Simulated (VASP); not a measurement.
These are SCAN meta-GGA with spin-orbit coupling, VASP's PBE PAW potentials (set 64) (plane waves; VASP) values and carry that method's errors.

The input files of a VASP run:

File POSCAR:
```
Mg2Ge
1
   -0.0000000000     3.1682680230     3.1682680230
    3.1682680230    -0.0000000000     3.1682680230
    3.1682680230     3.1682680230     0.0000000000
Ge Mg
1 2
Direct
  0.0000000000   0.0000000000   0.0000000000
  0.2500000000   0.2500000000   0.2500000000
  0.7500000000   0.7500000000   0.7500000000
```

INCAR:
```
SYSTEM = Mg2Ge
PREC = Accurate
ENCUT = 400
EDIFF = 1E-6
NELM = 100
ALGO = Normal
LREAL = .FALSE.
LASPH = .TRUE.
ISMEAR = 0
SIGMA = 0.05
METAGGA = SCAN
LMIXTAU = .TRUE.
LMAXMIX = 4
LWAVE = .FALSE.
LCHARG = .FALSE.
LSORBIT = .TRUE.
MAGMOM = 0 0 0 0 0 0 0 0 0
GGA_COMPAT = .FALSE.
```

### KPOINTS
```
Automatic mesh
0
Gamma
6 6 6
0 0 0
```

KPOINTS_OPT:
```
k-points along high-symmetry lines
8
Line-mode
Reciprocal
  0.000000   0.000000   0.000000 ! GAMMA
  0.500000   0.000000   0.500000 ! X

  0.500000   0.000000   0.500000 ! X
  0.625000   0.250000   0.625000 ! U

  0.375000   0.375000   0.750000 ! K
  0.000000   0.000000   0.000000 ! GAMMA

  0.000000   0.000000   0.000000 ! GAMMA
  0.500000   0.500000   0.500000 ! L

  0.500000   0.500000   0.500000 ! L
  0.500000   0.250000   0.750000 ! W

  0.500000   0.250000   0.750000 ! W
  0.500000   0.000000   0.500000 ! X
```

POTCAR, in this order: Ge_d Mg (PBE.64 set). Program: vasp_ncl.

The run wrote:

File OUTCAR:
```
 ion  position               nearest neighbor table
   1  0.000  0.000  0.000-   3 2.74   3 2.74   3 2.74   2 2.74   3 2.74   2 2.74   2 2.74   2 2.74
  LATTYP: Found a face centered cubic cell.
 ALAT       =     6.3365360460
 Subroutine PRICEL returns:
 Original cell was already a primitive cell.
 Subroutine GETGRP returns: Found 48 space group operations
The static configuration has the point symmetry O_h .
The dynamic configuration has the point symmetry O_h .
The overall configuration has the point symmetry O_h .
 Subroutine INISYM returns: Found 48 space group operations
 Subroutine IBZKPT returns following result:
 Found     16 irreducible k-points:

 Following reciprocal coordinates:
            Coordinates               Weight
  0.000000  0.000000  0.000000      1.000000
  0.166667  0.000000  0.000000      8.000000
  0.333333  0.000000  0.000000      8.000000
  0.500000  0.000000  0.000000      4.000000
  0.166667  0.166667  0.000000      6.000000
  0.333333  0.166667  0.000000     24.000000
  0.500000  0.166667  0.000000     24.000000
 -0.333333  0.166667  0.000000     24.000000
 -0.166667  0.166667  0.000000     12.000000
...
```

File OSZICAR:
```
       N       E                     dE             d eps       ncg     rms          rms(c)
DAV:   1     0.887813150532E+02    0.88781E+02   -0.77633E+03   956   0.213E+03
DAV:   2    -0.134240824443E+02   -0.10221E+03   -0.98881E+02   848   0.514E+02
DAV:   3    -0.312677621708E+02   -0.17844E+02   -0.17601E+02   982   0.141E+02
DAV:   4    -0.319942320384E+02   -0.72647E+00   -0.72537E+00   992   0.319E+01
DAV:   5    -0.320092970992E+02   -0.15065E-01   -0.15058E-01   994   0.487E+00    0.353E+00
DAV:   6    -0.300672155500E+02    0.19421E+01   -0.11469E+00   940   0.697E+00    0.177E+00
DAV:   7    -0.302952317252E+02   -0.22802E+00   -0.49626E-01  1008   0.523E+00    0.699E-01
DAV:   8    -0.302284207838E+02    0.66811E-01   -0.27385E-01   908   0.816E+00    0.386E-01
DAV:   9    -0.298844852160E+02    0.34394E+00   -0.30711E-01   840   0.664E+00    0.311E-01
DAV:  10    -0.299249935180E+02   -0.40508E-01   -0.95732E-02   872   0.366E+00    0.126E-01
DAV:  11    -0.299306034613E+02   -0.56099E-02   -0.65010E-03   916   0.855E-01    0.106E-01
DAV:  12    -0.299262468545E+02    0.43566E-02   -0.18069E-02   844   0.196E+00    0.698E-02
DAV:  13    -0.299312992220E+02   -0.50524E-02   -0.16950E-02   844   0.162E+00    0.722E-02
DAV:  14    -0.299313232712E+02   -0.24049E-04   -0.11437E-03   888   0.407E-01    0.332E-02
DAV:  15    -0.299316933173E+02   -0.37005E-03   -0.41968E-03   838   0.669E-01    0.223E-02
DAV:  16    -0.299310057909E+02    0.68753E-03   -0.11456E-03   840   0.389E-01    0.266E-02
DAV:  17    -0.299320374856E+02   -0.10317E-02   -0.12427E-03   844   0.435E-01    0.854E-03
DAV:  18    -0.299319695653E+02    0.67920E-04   -0.11091E-04   900   0.126E-01    0.639E-03
DAV:  19    -0.299319666811E+02    0.28842E-05   -0.16215E-05   850   0.441E-02    0.384E-03
DAV:  20    -0.299320104297E+02   -0.43749E-04   -0.82778E-06   786   0.314E-02    0.122E-03
DAV:  21    -0.299319957050E+02    0.14725E-04   -0.34121E-06   760   0.186E-02    0.655E-04
DAV:  22    -0.299319988696E+02   -0.31646E-05   -0.23371E-07   538   0.597E-03    0.540E-04
DAV:  23    -0.299319961961E+02    0.26735E-05   -0.24734E-07   578   0.611E-03    0.296E-04
DAV:  24    -0.299319978921E+02   -0.16961E-05   -0.54666E-07   594   0.897E-03    0.434E-04
DAV:  25    -0.299319981334E+02   -0.24132E-06   -0.28360E-08   438   0.255E-03
   1 F= -.29931998E+02 E0= -.29931998E+02  d E =-.994735E-07  mag=    -0.0000    -0.0000    -0.0000
       N       E                     dE             ncg
       N       E                     dE             ncg
       N       E                     dE             ncg
```

OUTCAR:
```
------------------------ aborting loop because EDIFF is reached ----------------------------------------
  FORCE on cell =-STRESS in cart. coord.  units (eV):
  Direction    XX          YY          ZZ          XY          YZ          ZX
  --------------------------------------------------------------------------------------
  Total        0.0078780      0.0078780      0.0078780     -0.0000000      0.0000000      0.0000000
  in kB        0.1984410      0.1984410      0.1984410     -0.0000000      0.0000000      0.0000000
  external PRESSURE =       0.1984410 kB  Pullay stress =       0.0000000 kB
  volume of cell :       63.61
      direct lattice vectors                 reciprocal lattice vectors
     0.000000000  3.168268023  3.168268023    -0.157814931  0.157814931  0.157814931
     3.168268023  0.000000000  3.168268023     0.157814931 -0.157814931  0.157814931
     3.168268023  3.168268023  0.000000000     0.157814931  0.157814931 -0.157814931
 POSITION                                       TOTAL-FORCE (eV/Angst)
 -----------------------------------------------------------------------------------
      0.00000      0.00000      0.00000        -0.000000     -0.000000      0.000000
      1.58413      1.58413      1.58413        -0.000000     -0.000000     -0.000000
      4.75240      4.75240      4.75240         0.000000      0.000000      0.000000
 -----------------------------------------------------------------------------------
    total drift:                               -0.000000     -0.000000     -0.000000
  FREE ENERGIE OF THE ION-ELECTRON SYSTEM (eV)
  ---------------------------------------------------
  free  energy   TOTEN  =       -29.9319981334 eV

  energy  without entropy=      -29.9319980340  energy(sigma->0) =      -29.93199808

 Ion:    1  E_soc:     -0.0179038

 Ion:    2  E_soc:     -0.0000582

 Ion:    3  E_soc:     -0.0000582
```
(Selected blocks of OUTCAR.)

The structure comes from a measured Mg2Ge entry (Fm-3m) of the Crystallography Open Database, whose conditions weren't checked. It was relaxed first.
